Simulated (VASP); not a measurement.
These are PBE GGA, VASP's PBE PAW potentials (set 64) (plane waves; VASP 6.6.1) values and carry that method's errors.

Input for VASP

File POSCAR:
```
Gd
1.0
  1.8115589418  -3.1559857516   0.0000000000
  1.8432101686   3.1742595972   0.0000000000
  0.0000000000   0.0000000000   5.7100685706
Gd
2
Cart
  1.8326597702   1.0641799243   1.4275171426
  1.8221093402  -1.0459060787   4.2825514279
```

File KPOINTS:
```
Automatic
0
G
 10 10 6
0 0 0
```

### INCAR
```
ALGO  =  Normal
EDIFF  =  1E-7
ENCUT  =  480
GGA  =  PE
ISIF  =  2
ISMEAR  =  1
LASPH  =  .True.
LCHARG  =  .False.
LMAXMIX  =  6
LREAL  =  .False.
LWAVE  =  .False.
NELM  =  100
PREC  =  Accurate
SIGMA  =  0.1
SYSTEM  =  Gd
```

POTCAR, in this order: Gd_3 (PBE.64 set). Program: vasp_std.

Output of the run:

OUTCAR:
```
 ion  position               nearest neighbor table
   1  0.333  0.667  0.250-   2 3.54   2 3.54   2 3.55   2 3.55   2 3.56   2 3.56
   2  0.667  0.333  0.750-   1 3.54   1 3.54   1 3.55   1 3.55   1 3.56   1 3.56
  LATTYP: Found a simple monoclinic cell.
 ALAT       =     3.6389547763
 B/A-ratio  =     1.5691507374
 C/A-ratio  =     1.0043583994
 COS(beta)  =    -0.4934814189
 Subroutine PRICEL returns:
 Original cell was already a primitive cell.
 Subroutine GETGRP returns: Found  4 space group operations
The static configuration has the point symmetry S_2 .
 The point group associated with its full space group is C_2h.
The dynamic configuration has the point symmetry S_2 .
 Subroutine INISYM returns: Found  4 space group operations
 Subroutine IBZKPT returns following result:
 Found    208 irreducible k-points:

 Following reciprocal coordinates:
            Coordinates               Weight
  0.000000  0.000000  0.000000      1.000000
  0.100000  0.000000  0.000000      2.000000
  0.200000  0.000000  0.000000      2.000000
  0.300000  0.000000  0.000000      2.000000
  0.400000  0.000000  0.000000      2.000000
  0.500000  0.000000  0.000000      1.000000
  0.000000  0.100000  0.000000      2.000000
  0.100000  0.100000  0.000000      2.000000
  0.200000  0.100000  0.000000      2.000000
  0.300000  0.100000  0.000000      2.000000
  0.400000  0.100000  0.000000      2.000000
  0.500000  0.100000  0.000000      2.000000
 -0.400000  0.100000  0.000000      2.000000
 -0.300000  0.100000  0.000000      2.000000
 -0.200000  0.100000  0.000000      2.000000
 -0.100000  0.100000  0.000000      2.000000
  0.000000  0.200000  0.000000      2.000000
  0.100000  0.200000  0.000000      2.000000
  0.200000  0.200000  0.000000      2.000000
  0.300000  0.200000  0.000000      2.000000
...
```

File OSZICAR:
```
       N       E                     dE             d eps       ncg     rms          rms(c)
DAV:   1     0.370564035901E+02    0.37056E+02   -0.85569E+03  5408   0.115E+03
DAV:   2    -0.744391577595E+01   -0.44500E+02   -0.43502E+02  6043   0.226E+02
DAV:   3    -0.911934128409E+01   -0.16754E+01   -0.15625E+01  7363   0.266E+01
DAV:   4    -0.915461980468E+01   -0.35279E-01   -0.35041E-01  6454   0.381E+00
DAV:   5    -0.915560461201E+01   -0.98481E-03   -0.98462E-03  8058   0.504E-01    0.228E+01
DAV:   6    -0.915594648677E+01   -0.34187E-03   -0.21889E-02  6013   0.119E+00    0.136E+01
DAV:   7    -0.916412357419E+01   -0.81771E-02   -0.39720E-02  5803   0.160E+00    0.212E-01
DAV:   8    -0.916379651750E+01    0.32706E-03   -0.22512E-03  6248   0.353E-01    0.591E-02
DAV:   9    -0.916380599605E+01   -0.94786E-05   -0.21541E-04  6805   0.108E-01    0.368E-02
DAV:  10    -0.916380045419E+01    0.55419E-05   -0.31809E-05  6256   0.398E-02    0.438E-02
DAV:  11    -0.916380217581E+01   -0.17216E-05   -0.55103E-06  6023   0.167E-02    0.397E-03
DAV:  12    -0.916380228505E+01   -0.10924E-06   -0.31839E-07  6671   0.384E-03    0.434E-03
DAV:  13    -0.916380219858E+01    0.86475E-07   -0.25676E-08  3139   0.131E-03
   1 F= -.91638022E+01 E0= -.91645139E+01  d E =0.213513E-02
```

OUTCAR:
```
------------------------ aborting loop because EDIFF is reached ----------------------------------------
  FORCE on cell =-STRESS in cart. coord.  units (eV):
  Direction    XX          YY          ZZ          XY          YZ          ZX
  --------------------------------------------------------------------------------------
  Total       -0.0107221     -0.0116353     -0.0113732     -0.1268517      0.0000000      0.0000000
  in kB       -0.2600809     -0.2822326     -0.2758762     -3.0769892      0.0000000      0.0000000
  external PRESSURE =      -0.2727299 kB  Pullay stress =       0.0000000 kB
  volume of cell :       66.05
      direct lattice vectors                 reciprocal lattice vectors
     1.811558942 -3.155985752  0.000000000     0.274411815 -0.159343819  0.000000000
     1.843210169  3.174259597  0.000000000     0.272832058  0.156607600  0.000000000
     0.000000000  0.000000000  5.710068571     0.000000000  0.000000000  0.175129245
 POSITION                                       TOTAL-FORCE (eV/Angst)
 -----------------------------------------------------------------------------------
      1.83266      1.06418      1.42752         0.011750     -0.000177      0.000000
      1.82211     -1.04591      4.28255        -0.011750      0.000177      0.000000
 -----------------------------------------------------------------------------------
    total drift:                                0.000000      0.000000      0.000000
  FREE ENERGIE OF THE ION-ELECTRON SYSTEM (eV)
  ---------------------------------------------------
  free  energy   TOTEN  =        -9.1638021986 eV

  energy  without entropy=       -9.1659373325  energy(sigma->0) =       -9.16451391
```
(Selected blocks of OUTCAR.)

The 4f electrons are frozen in the core of the lanthanide potential, so 4f levels, which can set the real gap, and their magnetism are missing.

The compound is Gd in the hcp structure. This cell was strained or had an atom moved on purpose.
